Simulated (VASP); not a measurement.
These are PBE GGA, VASP's PBE PAW potentials (set 64) (plane waves; VASP) values and carry that method's errors.

Input for VASP

**KPOINTS**
```
Regular mesh
0
G
 13 13 13
0 0 0
```

**INCAR**
```
! general
SYSTEM  = NbN
PREC    = Accurate
ENCUT   = 520
LREAL   = F
LASPH   = T

! electronic loop
EDIFF   = 1E-6
NELM    = 100
ALGO    = Damped
LMAXMIX = 4

! smearing
ISMEAR  = 1
SIGMA   = 0.1

! functional
GGA     = PE

! ions
ISIF    = 2

! output
LWAVE   = F
LCHARG  = F
```

**POSCAR**
```
NbN
1
    0.0000000000     2.2389000000     2.2389000000
    2.2389000000     0.0000000000     2.2389000000
    2.2389000000     2.2389000000     0.0000000000
Nb N
1 1
Direct
  0.0000000000   0.0000000000   0.0000000000
  0.5000000000   0.5000000000   0.5000000000
```

POTCAR, in this order: Nb_sv N (PBE.64 set). Program: vasp_std.

The resulting files:

### OSZICAR
```
...
DMP:  12    -0.203806345582E+02   -0.71470E-01   -0.54226E-01  1092   0.121E+00   0.368E-01
DMP:  13    -0.204171297361E+02   -0.36495E-01   -0.25925E-01  1092   0.482E-01   0.434E-01
DMP:  14    -0.204362811193E+02   -0.19151E-01   -0.16975E-01  1092   0.307E-01   0.307E-01
DMP:  15    -0.204506111523E+02   -0.14330E-01   -0.11158E-01  1092   0.169E-01   0.288E-01
DMP:  16    -0.204604184364E+02   -0.98073E-02   -0.77567E-02  1092   0.115E-01   0.208E-01
DMP:  17    -0.204676142194E+02   -0.71958E-02   -0.58062E-02  1092   0.825E-02   0.164E-01
DMP:  18    -0.204730697460E+02   -0.54555E-02   -0.43471E-02  1092   0.603E-02   0.127E-01
DMP:  19    -0.204772040184E+02   -0.41343E-02   -0.33281E-02  1092   0.460E-02   0.975E-02
DMP:  20    -0.204803972145E+02   -0.31932E-02   -0.25876E-02  1092   0.356E-02   0.761E-02
DMP:  21    -0.204828937068E+02   -0.24965E-02   -0.20265E-02  1092   0.278E-02   0.598E-02
DMP:  22    -0.204848602395E+02   -0.19665E-02   -0.16105E-02  1092   0.221E-02   0.475E-02
DMP:  23    -0.204864316707E+02   -0.15714E-02   -0.13036E-02  1092   0.180E-02   0.382E-02
DMP:  24    -0.204877094558E+02   -0.12778E-02   -0.10734E-02  1092   0.149E-02   0.312E-02
DMP:  25    -0.204887656657E+02   -0.10562E-02   -0.89695E-03  1092   0.125E-02   0.259E-02
DMP:  26    -0.204896508636E+02   -0.88520E-03   -0.75837E-03  1092   0.106E-02   0.218E-02
DMP:  27    -0.204904009528E+02   -0.75009E-03   -0.64728E-03  1092   0.911E-03   0.185E-02
DMP:  28    -0.204910422475E+02   -0.64129E-03   -0.55668E-03  1092   0.786E-03   0.159E-02
DMP:  29    -0.204915945261E+02   -0.55228E-03   -0.48258E-03  1092   0.684E-03   0.137E-02
DMP:  30    -0.204920738155E+02   -0.47929E-03   -0.42156E-03  1092   0.600E-03   0.119E-02
DMP:  31    -0.204924928753E+02   -0.41906E-03   -0.37077E-03  1092   0.530E-03   0.104E-02
DMP:  32    -0.204928617188E+02   -0.36884E-03   -0.32948E-03  1092   0.474E-03   0.916E-03
DMP:  33    -0.204931896920E+02   -0.32797E-03   -0.29805E-03  1092   0.434E-03   0.815E-03
DMP:  34    -0.204934865351E+02   -0.29684E-03   -0.27491E-03  1092   0.405E-03   0.738E-03
DMP:  35    -0.204937604370E+02   -0.27390E-03   -0.25817E-03  1092   0.385E-03   0.682E-03
DMP:  36    -0.204940177351E+02   -0.25730E-03   -0.24541E-03  1092   0.369E-03   0.641E-03
DMP:  37    -0.204942623739E+02   -0.24464E-03   -0.23611E-03  1092   0.358E-03   0.609E-03
DMP:  38    -0.204944977705E+02   -0.23540E-03   -0.22882E-03  1092   0.348E-03   0.586E-03
DMP:  39    -0.204947259156E+02   -0.22815E-03   -0.22282E-03  1092   0.340E-03   0.568E-03
DMP:  40    -0.204949480910E+02   -0.22218E-03   -0.21781E-03  1092   0.333E-03   0.553E-03
DMP:  41    -0.204951652869E+02   -0.21720E-03   -0.21360E-03  1092   0.327E-03   0.541E-03
DMP:  42    -0.204953782896E+02   -0.21300E-03   -0.20992E-03  1092   0.322E-03   0.531E-03
DMP:  43    -0.204955876176E+02   -0.20933E-03   -0.20654E-03  1092   0.317E-03   0.521E-03
DMP:  44    -0.204957935830E+02   -0.20597E-03   -0.20329E-03  1092   0.312E-03   0.513E-03
DMP:  45    -0.204959963091E+02   -0.20273E-03   -0.20014E-03  1092   0.307E-03   0.505E-03
DMP:  46    -0.204961958978E+02   -0.19959E-03   -0.19703E-03  1092   0.303E-03   0.497E-03
DMP:  47    -0.204963923788E+02   -0.19648E-03   -0.19405E-03  1092   0.298E-03   0.489E-03
DMP:  48    -0.204965858858E+02   -0.19351E-03   -0.19113E-03  1092   0.294E-03   0.482E-03
DMP:  49    -0.204967764886E+02   -0.19060E-03   -0.18823E-03  1092   0.289E-03   0.475E-03
DMP:  50    -0.204969641968E+02   -0.18771E-03   -0.18543E-03  1092   0.285E-03   0.468E-03
DMP:  51    -0.204971491131E+02   -0.18492E-03   -0.18279E-03  1092   0.281E-03   0.461E-03
DMP:  52    -0.204973314006E+02   -0.18229E-03   -0.18025E-03  1092   0.277E-03   0.454E-03
DMP:  53    -0.204975111533E+02   -0.17975E-03   -0.17764E-03  1092   0.273E-03   0.448E-03
DMP:  54    -0.204976883011E+02   -0.17715E-03   -0.17500E-03  1092   0.269E-03   0.441E-03
DMP:  55    -0.204978628121E+02   -0.17451E-03   -0.17245E-03  1092   0.265E-03   0.435E-03
DMP:  56    -0.204980347857E+02   -0.17197E-03   -0.17009E-03  1092   0.262E-03   0.428E-03
DMP:  57    -0.204982044030E+02   -0.16962E-03   -0.16775E-03  1092   0.258E-03   0.423E-03
DMP:  58    -0.204983716936E+02   -0.16729E-03   -0.16534E-03  1092   0.254E-03   0.417E-03
DMP:  59    -0.204985365756E+02   -0.16488E-03   -0.16275E-03  1092   0.250E-03   0.411E-03
DMP:  60    -0.204986988735E+02   -0.16230E-03   -0.16013E-03  1092   0.246E-03   0.404E-03
DMP:  61    -0.204988585607E+02   -0.15969E-03   -0.15753E-03  1092   0.242E-03   0.398E-03
DMP:  62    -0.204990156567E+02   -0.15710E-03   -0.15507E-03  1092   0.238E-03   0.391E-03
DMP:  63    -0.204991702953E+02   -0.15464E-03   -0.15274E-03  1092   0.235E-03   0.385E-03
DMP:  64    -0.204993226182E+02   -0.15232E-03   -0.15055E-03  1092   0.231E-03   0.379E-03
DMP:  65    -0.204994727512E+02   -0.15013E-03   -0.14849E-03  1092   0.228E-03   0.374E-03
DMP:  66    -0.204996208292E+02   -0.14808E-03   -0.14643E-03  1092   0.225E-03   0.369E-03
DMP:  67    -0.204997668528E+02   -0.14602E-03   -0.14444E-03  1092   0.222E-03   0.364E-03
DMP:  68    -0.204999108971E+02   -0.14404E-03   -0.14251E-03  1092   0.219E-03   0.359E-03
DMP:  69    -0.205000530137E+02   -0.14212E-03   -0.14052E-03  1092   0.216E-03   0.354E-03
DMP:  70    -0.205001931463E+02   -0.14013E-03   -0.13857E-03  1092   0.213E-03   0.349E-03
DMP:  71    -0.205003313274E+02   -0.13818E-03   -0.13676E-03  1092   0.210E-03   0.344E-03
DMP:  72    -0.205004677015E+02   -0.13637E-03   -0.13496E-03  1092   0.208E-03   0.340E-03
DMP:  73    -0.205006022811E+02   -0.13458E-03   -0.13312E-03  1092   0.205E-03   0.335E-03
DMP:  74    -0.205007350308E+02   -0.13275E-03   -0.13131E-03  1092   0.202E-03   0.331E-03
DMP:  75    -0.205008659764E+02   -0.13095E-03   -0.12949E-03  1092   0.199E-03   0.326E-03
DMP:  76    -0.205009951048E+02   -0.12913E-03   -0.12769E-03  1092   0.196E-03   0.322E-03
DMP:  77    -0.205011224392E+02   -0.12733E-03   -0.12591E-03  1092   0.194E-03   0.317E-03
DMP:  78    -0.205012479918E+02   -0.12555E-03   -0.12413E-03  1092   0.191E-03   0.313E-03
DMP:  79    -0.205013717741E+02   -0.12378E-03   -0.12233E-03  1092   0.188E-03   0.308E-03
DMP:  80    -0.205014937625E+02   -0.12199E-03   -0.12046E-03  1092   0.185E-03   0.304E-03
DMP:  81    -0.205016138795E+02   -0.12012E-03   -0.11850E-03  1092   0.182E-03   0.299E-03
DMP:  82    -0.205017320464E+02   -0.11817E-03   -0.11655E-03  1092   0.179E-03   0.294E-03
DMP:  83    -0.205018482696E+02   -0.11622E-03   -0.11472E-03  1092   0.176E-03   0.289E-03
DMP:  84    -0.205019626673E+02   -0.11440E-03   -0.11300E-03  1092   0.174E-03   0.285E-03
DMP:  85    -0.205020753453E+02   -0.11268E-03   -0.11128E-03  1092   0.171E-03   0.281E-03
DMP:  86    -0.205021863190E+02   -0.11097E-03   -0.10964E-03  1092   0.169E-03   0.276E-03
DMP:  87    -0.205022956519E+02   -0.10933E-03   -0.10792E-03  1092   0.166E-03   0.272E-03
DMP:  88    -0.205024032693E+02   -0.10762E-03   -0.10631E-03  1092   0.163E-03   0.268E-03
DMP:  89    -0.205025092789E+02   -0.10601E-03   -0.10473E-03  1092   0.161E-03   0.264E-03
DMP:  90    -0.205026137163E+02   -0.10444E-03   -0.10318E-03  1092   0.159E-03   0.260E-03
DMP:  91    -0.205027166075E+02   -0.10289E-03   -0.10167E-03  1092   0.156E-03   0.256E-03
DMP:  92    -0.205028179919E+02   -0.10138E-03   -0.10010E-03  1092   0.154E-03   0.253E-03
DMP:  93    -0.205029178080E+02   -0.99816E-04   -0.98572E-04  1092   0.151E-03   0.249E-03
DMP:  94    -0.205030161045E+02   -0.98297E-04   -0.97127E-04  1092   0.149E-03   0.245E-03
DMP:  95    -0.205031129598E+02   -0.96855E-04   -0.95721E-04  1092   0.147E-03   0.241E-03
DMP:  96    -0.205032084116E+02   -0.95452E-04   -0.94370E-04  1092   0.145E-03   0.238E-03
DMP:  97    -0.205033025182E+02   -0.94107E-04   -0.92991E-04  1092   0.143E-03   0.234E-03
DMP:  98    -0.205033952482E+02   -0.92730E-04   -0.91533E-04  1092   0.141E-03   0.231E-03
DMP:  99    -0.205034865234E+02   -0.91275E-04   -0.90114E-04  1092   0.138E-03   0.227E-03
DMP: 100    -0.205035763837E+02   -0.89860E-04   -0.88729E-04  1092   0.136E-03   0.224E-03
   1 F= -.20503576E+02 E0= -.20503807E+02  d E =0.691567E-03
```

### OUTCAR
```
------------------------ aborting loop EDIFF was not reached (unconverged)  ----------------------------
  FORCE on cell =-STRESS in cart. coord.  units (eV):
  Direction    XX          YY          ZZ          XY          YZ          ZX
  --------------------------------------------------------------------------------------
  Total       -1.6010448     -1.6010448     -1.6010448     -0.0000000     -0.0000000      0.0000000
  in kB     -114.2825674   -114.2825674   -114.2825674     -0.0000000     -0.0000000      0.0000000
  external PRESSURE =    -114.2825674 kB  Pullay stress =       0.0000000 kB
  volume of cell :       22.45
      direct lattice vectors                 reciprocal lattice vectors
     0.000000000  2.238900000  2.238900000    -0.223323954  0.223323954  0.223323954
     2.238900000  0.000000000  2.238900000     0.223323954 -0.223323954  0.223323954
     2.238900000  2.238900000  0.000000000     0.223323954  0.223323954 -0.223323954
  FREE ENERGIE OF THE ION-ELECTRON SYSTEM (eV)
  ---------------------------------------------------
  free  energy   TOTEN  =       -20.5035763837 eV

  energy  without entropy=      -20.5042679509  energy(sigma->0) =      -20.50380691
```
(Selected blocks of OUTCAR.)

**stdout**
```
...
 -----------------------------------------------------------------------------
|                                                                             |
|           W    W    AA    RRRRR   N    N  II  N    N   GGGG   !!!           |
|           W    W   A  A   R    R  NN   N  II  NN   N  G    G  !!!           |
|           W    W  A    A  R    R  N N  N  II  N N  N  G       !!!           |
|           W WW W  AAAAAA  RRRRR   N  N N  II  N  N N  G  GGG   !            |
|           WW  WW  A    A  R   R   N   NN  II  N   NN  G    G                |
|           W    W  A    A  R    R  N    N  II  N    N   GGGG   !!!           |
|                                                                             |
|     The electronic self-consistency was not achieved in the given           |
|     number of steps (NELM). The forces and other quantities evaluated       |
|     might not be reliable so examine the results carefully. If you find     |
|     spurious results, we suggest increasing NELM, if you were close to      |
|     convergence or switching to a different ALGO or adjusting the           |
|     density mixing parameters otherwise.                                    |
|                                                                             |
 -----------------------------------------------------------------------------

 -----------------------------------------------------------------------------
|                                                                             |
|           W    W    AA    RRRRR   N    N  II  N    N   GGGG   !!!           |
|           W    W   A  A   R    R  NN   N  II  NN   N  G    G  !!!           |
|           W    W  A    A  R    R  N N  N  II  N N  N  G       !!!           |
|           W WW W  AAAAAA  RRRRR   N  N N  II  N  N N  G  GGG   !            |
|           WW  WW  A    A  R   R   N   NN  II  N   NN  G    G                |
|           W    W  A    A  R    R  N    N  II  N    N   GGGG   !!!           |
|                                                                             |
|     Your highest band is occupied at some k-points! Unless you are          |
|     performing a calculation for an insulator or semiconductor, without     |
|     unoccupied bands, you have included TOO FEW BANDS!! Please increase     |
|     the parameter NBANDS in file INCAR to ensure that the highest band      |
|     is unoccupied at all k-points. It is always recommended to include      |
|     a few unoccupied bands to accelerate the convergence of                 |
|     molecular-dynamics runs (even for insulators or semiconductors),        |
|     since the presence of unoccupied bands improves wavefunction            |
|     prediction and helps to suppress 'band-crossings'.                      |
|                                                                             |
 -----------------------------------------------------------------------------

   1 F= -.20503576E+02 E0= -.20503807E+02  d E =0.691567E-03
```

Convergence was not reached.

The compound is NbN in the rock salt structure, the cubic δ form, which competes with hexagonal ones. The cell was not relaxed at this level. The run is one of a series of settings (ALGO = Damped against the base run), some of them coarse on purpose. VASP warned that the highest band is occupied, so more bands are needed.
